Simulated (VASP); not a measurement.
Calculation: LDA (Ceperley-Alder, Perdew-Zunger), VASP's LDA PAW potentials (set 64) (plane waves; VASP 6.6.1).

The input files of a VASP run:

File KPOINTS:
```
Regular mesh
0
gamma
 3 5 3
0 0 0
```

INCAR:
```
! general
SYSTEM   =  GeIr
PREC     =  Accurate
ENCUT    =  300
LREAL    =  .FALSE.
LASPH    =  .TRUE.

! electronic loop
EDIFF    =  1E-6
NELM     =  100   ! most electronic steps
ALGO     =  Normal   ! blocked Davidson
LMAXMIX  =  6   ! l cut-off of mixed one-centre charges

! smearing
ISMEAR   =  -1   ! Fermi-Dirac
SIGMA    =  0.1   ! width (eV)

! ions
ISIF     =  2   ! forces and stress, cell fixed

! output
LWAVE    =  .FALSE.
LCHARG   =  .FALSE.
```

### POSCAR
```
GeIr
1
    5.5796360000     0.0000000000     0.0000000000
    0.0000000000     3.5904720000     0.0000000000
    0.0000000000     0.0000000000     6.2853660000
Ge Ir
4 4
Direct
  0.8063500000   0.7500000000   0.5788000000
  0.1936500000   0.2500000000   0.4212000000
  0.6936500000   0.2500000000   0.0788000000
  0.3063500000   0.7500000000   0.9212000000
  0.9977700000   0.7500000000   0.2094600000
  0.0022300000   0.2500000000   0.7905400000
  0.5022300000   0.2500000000   0.7094600000
  0.4977700000   0.7500000000   0.2905400000
```

POTCAR, in this order: Ge_d Ir (LDA.64 set). Program: vasp_std.

Q: What will the output report for the number of irreducible k-points (NKPTS), largest plane-wave count, number of space-group operations, FFT grid (NGX, NGY, NGZ)?

A: 
number of irreducible k-points (NKPTS): 12
largest plane-wave count: 1497
number of space-group operations: 8
FFT grid (NGX, NGY, NGZ): 32 × 20 × 36

The structure comes from a computed database's GeIr entry; how it stands against other phases isn't given here. The cell was not relaxed at this level: its lattice was scaled by 0.98 before the run, which makes its volume 5.9 % smaller than the unscaled cell's. The k-mesh is coarse (spacing up to 0.38 per Å, 2π included).
